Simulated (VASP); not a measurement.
# 1T-SnS2 monolayer and its bilayer, part 4 of 8

What are the lattice, gap and band positions of 1T-SnS2 monolayer, and what does a second sheet change?

VASP 6.6.1, plane waves and PAW; the level of theory is named at each step.

So far, least gap on mesh and path (eV): step 4 (potential and states of the slab) 1.95.

### 5. The slab in a field, field -0.1

Level of this step: r2SCAN with rVV10; plane waves and PAW (Sn, S) (VASP).

A field across the slab, with the atoms held, gives the electronic response: the dipole changes linearly with the field, and the energy has a linear term from the slab's own dipole and a quadratic one from its polarisability.

Contents of INCAR:

```
SYSTEM = SnS2
PREC = Normal
ENCUT = 350
EDIFF = 1E-06
NELM = 120
ISMEAR = 0
SIGMA = 0.03
LREAL = .FALSE.
ALGO = Normal
METAGGA = R2SCAN
LUSE_VDW = .TRUE.
IVDW_NL = 2
BPARAM = 11.95
CPARAM = 0.0093
LASPH = .TRUE.
NBANDS = 14
LORBIT = 11
LWAVE = .FALSE.
LCHARG = .FALSE.
KPAR = 4
IDIPOL = 3
LDIPOL = .TRUE.
DIPOL = 0.5 0.5 0.5
EFIELD = -0.1
```

Contents of POSCAR:

```
SnS2
1.0
    3.6508652752      0.0000000000      0.0000000000
   -1.8254326376      3.1617420741      0.0000000000
    0.0000000000      0.0000000000     22.0000000000
Sn S
1 2
Direct
    0.0000000000      0.0000000000      0.5000000000
    0.3333333333      0.6666666667      0.4333297516
    0.6666666667      0.3333333333      0.5666702484
```

Contents of KPOINTS:

```
Automatic mesh
0
Gamma
9 9 1
0 0 0
```

The projector-augmented-wave data sets are Sn and S (PBE family, release 64).

Started as:

```console
$ mpirun -np 4 vasp_std
```

The program printed:

```text
[... set-up lines as in an earlier step ...]
 entering main loop
       N       E                     dE             d eps       ncg     rms          rms(c)
Total rVV10 correction in eV:      0.6413961    24.7213045
Total rVV10 correction in eV:      0.6413961    24.7213045
Total rVV10 correction in eV:      0.6413961    24.7213045
Total rVV10 correction in eV:      0.6413961    24.7213045
DAV:   1     0.769895490442E+02    0.76990E+02   -0.39956E+03   336   0.584E+02
DAV:   2    -0.303917875931E+02   -0.10738E+03   -0.98943E+02   578   0.137E+02
DAV:   3    -0.443640329016E+02   -0.13972E+02   -0.13760E+02   426   0.592E+01
DAV:   4    -0.447303769242E+02   -0.36634E+00   -0.36515E+00   482   0.119E+01
DAV:   5    -0.447400669254E+02   -0.96900E-02   -0.96888E-02   442   0.199E+00    0.846E+00
Total rVV10 correction in eV:      0.6508130    24.7219446
Total rVV10 correction in eV:      0.6508130    24.7219446
Total rVV10 correction in eV:      0.6508130    24.7219446
Total rVV10 correction in eV:      0.6508130    24.7219446
DAV:   6    -0.415901198139E+02    0.31499E+01   -0.11612E+00   468   0.715E+00    0.708E+00
Total rVV10 correction in eV:      0.6604642    24.7216156
Total rVV10 correction in eV:      0.6604642    24.7216156
Total rVV10 correction in eV:      0.6604642    24.7216156
Total rVV10 correction in eV:      0.6604642    24.7216156
DAV:   7    -0.415888872255E+02    0.12326E-02   -0.45069E-01   432   0.380E+00    0.111E+00
Total rVV10 correction in eV:      0.6595708    24.7216237
Total rVV10 correction in eV:      0.6595708    24.7216237
Total rVV10 correction in eV:      0.6595708    24.7216237
Total rVV10 correction in eV:      0.6595708    24.7216237
DAV:   8    -0.415801083711E+02    0.87789E-02   -0.32387E-02   414   0.118E+00    0.947E-01
Total rVV10 correction in eV:      0.6612111    24.7215371
Total rVV10 correction in eV:      0.6612111    24.7215371
Total rVV10 correction in eV:      0.6612111    24.7215371
Total rVV10 correction in eV:      0.6612111    24.7215371
DAV:   9    -0.415814295174E+02   -0.13211E-02   -0.41645E-03   402   0.445E-01    0.154E-01
Total rVV10 correction in eV:      0.6612787    24.7214987
Total rVV10 correction in eV:      0.6612787    24.7214987
Total rVV10 correction in eV:      0.6612787    24.7214987
Total rVV10 correction in eV:      0.6612787    24.7214987
DAV:  10    -0.415815007533E+02   -0.71236E-04   -0.19442E-04   390   0.106E-01    0.769E-02
Total rVV10 correction in eV:      0.6616334    24.7214391
Total rVV10 correction in eV:      0.6616334    24.7214391
Total rVV10 correction in eV:      0.6616334    24.7214391
Total rVV10 correction in eV:      0.6616334    24.7214391
DAV:  11    -0.415817211707E+02   -0.22042E-03   -0.13173E-04   372   0.796E-02    0.465E-02
Total rVV10 correction in eV:      0.6618022    24.7214170
Total rVV10 correction in eV:      0.6618022    24.7214170
Total rVV10 correction in eV:      0.6618022    24.7214170
Total rVV10 correction in eV:      0.6618022    24.7214170
DAV:  12    -0.415817729167E+02   -0.51746E-04   -0.15064E-05   432   0.319E-02    0.193E-02
Total rVV10 correction in eV:      0.6618491    24.7213966
Total rVV10 correction in eV:      0.6618491    24.7213966
Total rVV10 correction in eV:      0.6618491    24.7213966
Total rVV10 correction in eV:      0.6618491    24.7213966
DAV:  13    -0.415818090840E+02   -0.36167E-04   -0.32512E-06   390   0.126E-02    0.118E-02
Total rVV10 correction in eV:      0.6619657    24.7213543
Total rVV10 correction in eV:      0.6619657    24.7213543
Total rVV10 correction in eV:      0.6619657    24.7213543
Total rVV10 correction in eV:      0.6619657    24.7213543
DAV:  14    -0.415818993145E+02   -0.90231E-04   -0.10056E-05   420   0.199E-02    0.452E-03
Total rVV10 correction in eV:      0.6619854    24.7213406
Total rVV10 correction in eV:      0.6619854    24.7213406
Total rVV10 correction in eV:      0.6619854    24.7213406
Total rVV10 correction in eV:      0.6619854    24.7213406
DAV:  15    -0.415819262695E+02   -0.26955E-04   -0.90457E-07   402   0.727E-03    0.247E-03
Total rVV10 correction in eV:      0.6620300    24.7213053
Total rVV10 correction in eV:      0.6620300    24.7213053
Total rVV10 correction in eV:      0.6620300    24.7213053
Total rVV10 correction in eV:      0.6620300    24.7213053
DAV:  16    -0.415820053134E+02   -0.79044E-04   -0.53754E-06   426   0.132E-02    0.334E-03
Total rVV10 correction in eV:      0.6620375    24.7213007
Total rVV10 correction in eV:      0.6620375    24.7213007
Total rVV10 correction in eV:      0.6620375    24.7213007
Total rVV10 correction in eV:      0.6620375    24.7213007
DAV:  17    -0.415820303542E+02   -0.25041E-04   -0.30078E-06   474   0.873E-03    0.276E-03
Total rVV10 correction in eV:      0.6620348    24.7213009
Total rVV10 correction in eV:      0.6620348    24.7213009
Total rVV10 correction in eV:      0.6620348    24.7213009
Total rVV10 correction in eV:      0.6620348    24.7213009
DAV:  18    -0.415820335462E+02   -0.31920E-05   -0.16122E-07   336   0.329E-03    0.217E-03
Total rVV10 correction in eV:      0.6620267    24.7213062
Total rVV10 correction in eV:      0.6620267    24.7213062
Total rVV10 correction in eV:      0.6620267    24.7213062
Total rVV10 correction in eV:      0.6620267    24.7213062
DAV:  19    -0.415820367322E+02   -0.31860E-05   -0.30566E-07   382   0.364E-03    0.692E-04
Total rVV10 correction in eV:      0.6620253    24.7213080
Total rVV10 correction in eV:      0.6620253    24.7213080
Total rVV10 correction in eV:      0.6620253    24.7213080
Total rVV10 correction in eV:      0.6620253    24.7213080
DAV:  20    -0.415820374782E+02   -0.74594E-06   -0.49874E-08   324   0.187E-03
Total rVV10 correction in eV:      0.6620216    24.7213127
Total rVV10 correction in eV:      0.6620216    24.7213127
Total rVV10 correction in eV:      0.6620216    24.7213127
Total rVV10 correction in eV:      0.6620216    24.7213127
Total rVV10 correction in eV:      0.6620217    24.7213121
Total rVV10 correction in eV:      0.6620217    24.7213121
Total rVV10 correction in eV:      0.6620217    24.7213121
Total rVV10 correction in eV:      0.6620217    24.7213121
   1 F= -.41582037E+02 E0= -.41582037E+02  d E =-.178490E-16
```

The job ended after 55 s (4 MPI ranks of Intel Xeon 6975P-C (Granite Rapids), shared host; peak memory 1.3 GiB).

From OUTCAR (step 5):

```text
   NELECT =      16.0000    total number of electrons

 dipolmoment           0.000000      0.000000     -0.029857 electrons x Angstroem

 E-fermi :  -4.1884

 k-point     1 :       0.0000    0.0000    0.0000
  band No.  band energies     occupation
    ...
      4      -5.2244      2.00000
      5      -4.8585      2.00000
      6      -4.8584      2.00000
      7      -4.4563      2.00000
      8      -4.4562      2.00000
      9      -1.3413      0.00000
     10       0.0568      0.00000
     11       1.6007      0.00000
     12       1.6007      0.00000
     13       2.3639      0.00000
    ...

  Total        0.0172132      0.0172132     -0.0063565      0.0000000      0.0000000      0.0000000
  in kB        0.1085995      0.1085995     -0.0401038      0.0000000      0.0000000      0.0000000
  external PRESSURE =       0.0590317 kB  Pullay stress =       0.0000000 kB

 POSITION                                       TOTAL-FORCE (eV/Angst)
 -----------------------------------------------------------------------------------
      0.00000      0.00000     11.00000        -0.000000     -0.000000      0.040474
     -0.00000      2.10783      9.53325         0.000000     -0.000000     -0.021635
      1.82543      1.05391     12.46675        -0.000000      0.000000     -0.018838
 -----------------------------------------------------------------------------------
    total drift:                                0.000003      0.000003      0.000267

  FREE ENERGIE OF THE ION-ELECTRON SYSTEM (eV)
  ---------------------------------------------------
  free  energy   TOTEN  =       -41.5820374782 eV

  energy  without entropy=      -41.5820374782  energy(sigma->0) =      -41.58203748

 vacuum level on the upper side and lower side of the slab         3.504         1.964

[... 8 parts as in an earlier step ...]

[... 9 further parts left out ...]
```

Numbers from this step:

* Fermi energy: -4.188 eV
* dipole moment: 0, 0, -0.02986 e·Å

VASP counts the dipole in electrons times Å, so a positive number points the physical dipole along −c. A positive EFIELD is likewise a physical field along −c.

Energy at zero smearing: -41.58204 eV.

### 6. The slab in a field, field 0.1

Changes to INCAR since step 5:

```diff
@@ -23,2 +23,2 @@
 DIPOL = 0.5 0.5 0.5
-EFIELD = -0.1
+EFIELD = 0.1
```

POSCAR is that of step 5.

KPOINTS is that of step 5.

Started as:

```console
$ mpirun -np 4 vasp_std
```

The program printed:

```text
[... set-up lines as in an earlier step ...]
 entering main loop
       N       E                     dE             d eps       ncg     rms          rms(c)
Total rVV10 correction in eV:      0.6413961    24.7213045
Total rVV10 correction in eV:      0.6413961    24.7213045
Total rVV10 correction in eV:      0.6413961    24.7213045
Total rVV10 correction in eV:      0.6413961    24.7213045
DAV:   1     0.771217399088E+02    0.77122E+02   -0.39948E+03   336   0.584E+02
DAV:   2    -0.300125084385E+02   -0.10713E+03   -0.98721E+02   570   0.136E+02
DAV:   3    -0.443341076170E+02   -0.14322E+02   -0.14088E+02   426   0.596E+01
DAV:   4    -0.447297398293E+02   -0.39563E+00   -0.39403E+00   464   0.123E+01
DAV:   5    -0.447400515000E+02   -0.10312E-01   -0.10308E-01   448   0.205E+00    0.847E+00
Total rVV10 correction in eV:      0.6508130    24.7219437
Total rVV10 correction in eV:      0.6508130    24.7219437
Total rVV10 correction in eV:      0.6508130    24.7219437
Total rVV10 correction in eV:      0.6508130    24.7219437
[...]
Total rVV10 correction in eV:      0.6620346    24.7213009
DAV:  18    -0.415820336147E+02   -0.33137E-05   -0.17272E-07   342   0.340E-03    0.213E-03
Total rVV10 correction in eV:      0.6620268    24.7213062
Total rVV10 correction in eV:      0.6620268    24.7213062
Total rVV10 correction in eV:      0.6620268    24.7213062
Total rVV10 correction in eV:      0.6620268    24.7213062
DAV:  19    -0.415820367332E+02   -0.31185E-05   -0.30520E-07   376   0.364E-03    0.668E-04
Total rVV10 correction in eV:      0.6620253    24.7213080
Total rVV10 correction in eV:      0.6620253    24.7213080
Total rVV10 correction in eV:      0.6620253    24.7213080
Total rVV10 correction in eV:      0.6620253    24.7213080
DAV:  20    -0.415820374389E+02   -0.70574E-06   -0.49887E-08   330   0.188E-03
Total rVV10 correction in eV:      0.6620216    24.7213127
Total rVV10 correction in eV:      0.6620216    24.7213127
Total rVV10 correction in eV:      0.6620216    24.7213127
Total rVV10 correction in eV:      0.6620216    24.7213127
Total rVV10 correction in eV:      0.6620216    24.7213122
Total rVV10 correction in eV:      0.6620216    24.7213122
Total rVV10 correction in eV:      0.6620216    24.7213122
Total rVV10 correction in eV:      0.6620216    24.7213122
   1 F= -.41582037E+02 E0= -.41582037E+02  d E =-.180616E-16
```

It took 52 s on 4 MPI ranks; peak memory 1.3 GiB.

Parts of OUTCAR (step 6):

```text
  Total        0.0171978      0.0171978     -0.0063726      0.0000000      0.0000000      0.0000000
  in kB        0.1085019      0.1085019     -0.0402052      0.0000000      0.0000000      0.0000000
  external PRESSURE =       0.0589329 kB  Pullay stress =       0.0000000 kB

 POSITION                                       TOTAL-FORCE (eV/Angst)
 -----------------------------------------------------------------------------------
      0.00000      0.00000     11.00000        -0.000000     -0.000000     -0.040472
     -0.00000      2.10783      9.53325         0.000000     -0.000000      0.018842
      1.82543      1.05391     12.46675         0.000000      0.000000      0.021630
 -----------------------------------------------------------------------------------
    total drift:                               -0.000003     -0.000003     -0.000269

  FREE ENERGIE OF THE ION-ELECTRON SYSTEM (eV)
  ---------------------------------------------------
  free  energy   TOTEN  =       -41.5820374389 eV

  energy  without entropy=      -41.5820374389  energy(sigma->0) =      -41.58203744

[... 2 parts as in an earlier step ...]

[... 1 further part left out ...]
[key lines of the parts left out:]
E-fermi :  -4.1885
```

Numbers from this step:

```yaml
fermi_energy: -4.189 eV
dipole_moment: 0, 0, 0.02986 e·Å
```

Energy at zero smearing: -41.58204 eV.

[end of part 4 of 8]

[Lines on the potential files, build, host, timing and source positions are cut from VASP's logs without a mark.]

[Logs are printed without paths, hosts, clocks, repeated set-up lines and the standing remarks that a program may print on its own settings, such as how far it seeks lower states.]

[Hosts, paths, dates, database ids (printed as entryN), source tags and the programs' standing remarks are cut or masked in the printed files.]

[Runs that stopped without an error message from VASP are left out.]

[In band tables of VASP the shares of atoms and orbitals are scaled to a sum of 1 inside the atoms' spheres.]
